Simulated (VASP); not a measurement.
Level of theory: PBE GGA, VASP's PBE PAW potentials (set 64) (plane waves; VASP).

VASP input:

KPOINTS:
```
Regular mesh
0
G
 10 10 6
0 0 0
```

**POSCAR**
```
Dy
1
    1.7967887733    -3.1435648906     0.0000000000
    1.7967887733     3.1435648906     0.0000000000
    0.0000000000     0.0000000000     5.5907981472
Dy
2
Direct
  0.3333330000   0.6666670000   0.2500000000
  0.6666670000   0.3333330000   0.7500000000
```

**INCAR**
```
SYSTEM = Dy
PREC = Accurate
ENCUT = 480
EDIFF = 1E-7
NELM = 100
ALGO = Normal
LREAL = .FALSE.
LASPH = .TRUE.
ISMEAR = 1
SIGMA = 0.1
GGA = PE
LMAXMIX = 6
LWAVE = .FALSE.
LCHARG = .FALSE.
ISIF = 2
IBRION = 2
NSW = 30
EDIFFG = -0.01
```

POTCAR, in this order: Dy_3 (PBE.64 set). Program: vasp_std.

The run wrote:

File OSZICAR:
```
       N       E                     dE             d eps       ncg     rms          rms(c)
DAV:   1     0.477066182098E+02    0.47707E+02   -0.85142E+03  3224   0.117E+03
DAV:   2    -0.583356448836E+01   -0.53540E+02   -0.52498E+02  3274   0.301E+02
DAV:   3    -0.894669401063E+01   -0.31131E+01   -0.28732E+01  4516   0.391E+01
DAV:   4    -0.906047509798E+01   -0.11378E+00   -0.11284E+00  4205   0.811E+00
DAV:   5    -0.906432630589E+01   -0.38512E-02   -0.38480E-02  4617   0.107E+00    0.242E+01
DAV:   6    -0.906502106371E+01   -0.69476E-03   -0.23862E-02  4892   0.143E+00    0.145E+01
DAV:   7    -0.907320815224E+01   -0.81871E-02   -0.44163E-02  4840   0.199E+00    0.246E-01
DAV:   8    -0.907289004008E+01    0.31811E-03   -0.24911E-03  4109   0.415E-01    0.635E-02
DAV:   9    -0.907290348023E+01   -0.13440E-04   -0.21808E-04  4030   0.135E-01    0.320E-02
DAV:  10    -0.907289680161E+01    0.66786E-05   -0.33370E-05  4214   0.468E-02    0.371E-02
DAV:  11    -0.907289774918E+01   -0.94758E-06   -0.33534E-06  3829   0.157E-02    0.130E-03
DAV:  12    -0.907289803304E+01   -0.28386E-06   -0.38370E-07  3708   0.576E-03    0.363E-03
DAV:  13    -0.907289788682E+01    0.14622E-06   -0.53803E-08  2057   0.208E-03    0.315E-04
DAV:  14    -0.907289788859E+01   -0.17692E-08   -0.80809E-09  2017   0.103E-03
   1 F= -.90728979E+01 E0= -.90735875E+01  d E =-.907290E+01
       N       E                     dE             d eps       ncg     rms          rms(c)
DAV:   1    -0.907289876489E+01   -0.87807E-06   -0.19046E-03  3269   0.502E-01    0.138E-02
DAV:   2    -0.907291823098E+01   -0.19466E-04   -0.20041E-04  4139   0.121E-01    0.527E-03
DAV:   3    -0.907291830004E+01   -0.69055E-07   -0.23967E-06  4625   0.158E-02    0.422E-03
DAV:   4    -0.907291821390E+01    0.86136E-07   -0.13575E-07  2242   0.476E-03
   2 F= -.90729182E+01 E0= -.90736084E+01  d E =-.203253E-04
       N       E                     dE             d eps       ncg     rms          rms(c)
DAV:   1    -0.907278712942E+01    0.13117E-03   -0.17122E-02  3234   0.151E+00    0.409E-02
DAV:   2    -0.907296162428E+01   -0.17449E-03   -0.17965E-03  4114   0.363E-01    0.161E-02
DAV:   3    -0.907296226454E+01   -0.64025E-06   -0.21499E-05  4600   0.472E-02    0.129E-02
DAV:   4    -0.907296153695E+01    0.72759E-06   -0.16209E-06  4609   0.143E-02    0.740E-03
DAV:   5    -0.907296145199E+01    0.84954E-07   -0.49559E-07  3269   0.764E-03
   3 F= -.90729615E+01 E0= -.90736522E+01  d E =-.635634E-04
```

File OUTCAR:
```
------------------------ aborting loop because EDIFF is reached ----------------------------------------
  FORCE on cell =-STRESS in cart. coord.  units (eV):
  Direction    XX          YY          ZZ          XY          YZ          ZX
  --------------------------------------------------------------------------------------
  Total        0.3470456      0.1103082      0.1458451      0.0000000     -0.0000000      0.0000000
  in kB        8.8038747      2.7983062      3.6998070      0.0000000     -0.0000000      0.0000000
  external PRESSURE =       5.1006627 kB  Pullay stress =       0.0000000 kB
  volume of cell :       63.16
      direct lattice vectors                 reciprocal lattice vectors
     1.796788773 -3.143564891  0.000000000     0.278274223 -0.159055091  0.000000000
     1.796788773  3.143564891  0.000000000     0.278274223  0.159055091  0.000000000
     0.000000000  0.000000000  5.590798147     0.000000000  0.000000000  0.178865338
 POSITION                                       TOTAL-FORCE (eV/Angst)
 -----------------------------------------------------------------------------------
      1.79679      1.04497      1.39770         0.000000     -0.006797      0.000000
      1.79679     -1.04497      4.19310         0.000000      0.006797     -0.000000
 -----------------------------------------------------------------------------------
    total drift:                                0.000000     -0.000000      0.000000
  FREE ENERGIE OF THE ION-ELECTRON SYSTEM (eV)
  ---------------------------------------------------
  free  energy   TOTEN  =        -9.0729614520 eV

  energy  without entropy=       -9.0750338153  energy(sigma->0) =       -9.07365224

 reached required accuracy - stopping structural energy minimisation
```
(Selected blocks of OUTCAR.)

File CONTCAR:
```
Dy
   1.00000000000000
     1.7967887733000001   -3.1435648906000000    0.0000000000000000
     1.7967887733000001    3.1435648906000000    0.0000000000000000
     0.0000000000000000    0.0000000000000000    5.5907981472000001
  Dy
     2
Direct
     0.3337917418459412    0.6662082581540588    0.2500000000000000
     0.6662082581540588    0.3337917418459412    0.7500000000000000
```

**OUTCAR**
```
 val. band max:        3.1578493330   @ k =  -0.4000   0.1000   0.0000

 cond. band min:       3.1694503551   @ k =  -0.4000   0.4000   0.1667


 Fermi energy:         3.1655667150

 k-point     1 :       0.0000    0.0000    0.0000
  band No.  band energies     occupation
      1     -20.5091      2.00000
      2     -19.9398      2.00000
      3     -19.9328      2.00000
      4     -19.8211      2.00000
      5     -19.8163      2.00000
      6     -19.7586      2.00000
      7      -1.9730      2.00000
      8       0.9905      2.00000
      9       4.5016     -0.00000
     10       4.8544     -0.00000
     11       5.0084     -0.00000
     12       5.4162      0.00000
     13       5.6024      0.00000

 k-point     2 :       0.1000    0.0000    0.0000
  band No.  band energies     occupation
      1     -20.4874      2.00000
      2     -19.9771      2.00000
      3     -19.9529      2.00000
      4     -19.8626      2.00000
      5     -19.8252      2.00000
      6     -19.7696      2.00000
      7      -1.7357      2.00000
      8       1.2162      2.00000
      9       4.1996     -0.00000
     10       4.4463     -0.00000
     11       5.1217     -0.00000
     12       5.4166      0.00000
     13       5.8001      0.00000

 k-point     3 :       0.2000    0.0000    0.0000
  band No.  band energies     occupation
      1     -20.4265      2.00000
      2     -20.0884      2.00000
      3     -19.9906      2.00000
      4     -19.9762      2.00000
      5     -19.8404      2.00000
      6     -19.8025      2.00000
      7      -1.0739      2.00000
      8       1.7707      2.00000
      9       3.5170     -0.00001
     10       3.7391     -0.00000
     11       4.9025     -0.00000
     12       5.3781      0.00000
     13       5.4005      0.00000

 k-point     4 :       0.3000   -0.0000    0.0000
  band No.  band energies     occupation
      1     -20.3386      2.00000
      2     -20.2267      2.00000
      3     -20.1089      2.00000
...
```

The 4f electrons are frozen in the core of the lanthanide potential, so 4f levels, which can set the real gap, and their magnetism are missing.

The compound is Dy in the hcp structure. This cell was strained or had an atom moved on purpose. Symmetry was kept, so distortions that lower it aren't found.
